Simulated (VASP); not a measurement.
Calculation: PBE GGA, VASP's PBE PAW potentials (set 64) (plane waves; VASP).

The input files of a VASP run:

File POSCAR:
```
PtAl2(111) slab
1.0
  4.2024604987   0.0000000000   0.0000000000
 -2.1012307521   3.6394375217   0.0000000000
  0.0000000000   0.0000000000  32.2406779299
Al Pt
10 5
Cart
  0.0000000000   0.0000000000   8.3999217465
  2.1012321830   1.2131446274  11.8312326172
 -0.0000024364   2.4262928943  10.1155771819
 -0.0000024364   2.4262928943  15.2625112473
  0.0000000000   0.0000000000  13.5468558119
  0.0000000000   0.0000000000  18.6938221180
  2.1012321830   1.2131446274  16.9781666826
  2.1012321830   1.2131446274  22.1251007480
 -0.0000024364   2.4262928943  20.4094453127
  0.0000000000   0.0000000000  23.8407561834
  2.1012321830   1.2131446274   9.2577494642
 -0.0000024364   2.4262928943  12.6890603349
  0.0000000000   0.0000000000  16.1203389650
  2.1012321830   1.2131446274  19.5516175950
 -0.0000024364   2.4262928943  22.9829284657
```

**INCAR**
```
! general
SYSTEM  = PtAl2(111) slab
PREC    = Normal
ENCUT   = 400   ! plane-wave cut-off (eV)
LREAL   = .False.
LASPH   = .True.   ! aspherical one-centre terms

! electronic loop
EDIFF   = 1E-5   ! SCF stop (eV)
NELM    = 100
NELMIN  = 4
ALGO    = Normal
LMAXMIX = 6

! smearing
ISMEAR  = 1   ! Methfessel-Paxton
SIGMA   = 0.1   ! width (eV)

! functional
GGA     = PE   ! PBE

! ions
IBRION  = 2   ! conjugate gradients
NSW     = 50
ISIF    = 2   ! forces and stress, cell fixed
EDIFFG  = -0.03

! output
LWAVE   = .True.
LCHARG  = .False.

! other
LDIPOL  = .True.
IDIPOL  = 3
DIPOL   = 0.5 0.5 0.5
```

KPOINTS:
```
Automatic mesh
0
Gamma
8 8 1
0 0 0
```

POTCAR, in this order: Al Pt (PBE.64 set). Program: vasp_std.

Unless said otherwise, spin-orbit coupling is left out, though it shifts the bands of the heavy elements here.

Q: Predict the energy per atom (σ→0), band gap (on the k-mesh).

A: 
```yaml
energy per atom (σ→0): -5.270 eV/atom
band gap (on the k-mesh): none (metal, semimetal or under 0.01 eV)
```

File OSZICAR:
```
...
DAV:   6    -0.790533684283E+02   -0.14605E-05   -0.12338E-05   632   0.205E-02
  14 F= -.79053368E+02 E0= -.79052412E+02  d E =-.357627E-02
       N       E                     dE             d eps       ncg     rms          rms(c)
DAV:   1    -0.790536008844E+02   -0.23392E-03   -0.54747E-02   984   0.845E-01    0.331E-02
DAV:   2    -0.790536558189E+02   -0.54935E-04   -0.78288E-04  1152   0.135E-01    0.210E-02
DAV:   3    -0.790536497260E+02    0.60929E-05   -0.38257E-05  1032   0.302E-02    0.136E-02
DAV:   4    -0.790536558591E+02   -0.61331E-05   -0.46556E-05   792   0.421E-02
  15 F= -.79053656E+02 E0= -.79052592E+02  d E =-.287431E-03
```

The cell is a thin slab with vacuum, built from PtAl2 (fluorite): (111) face.
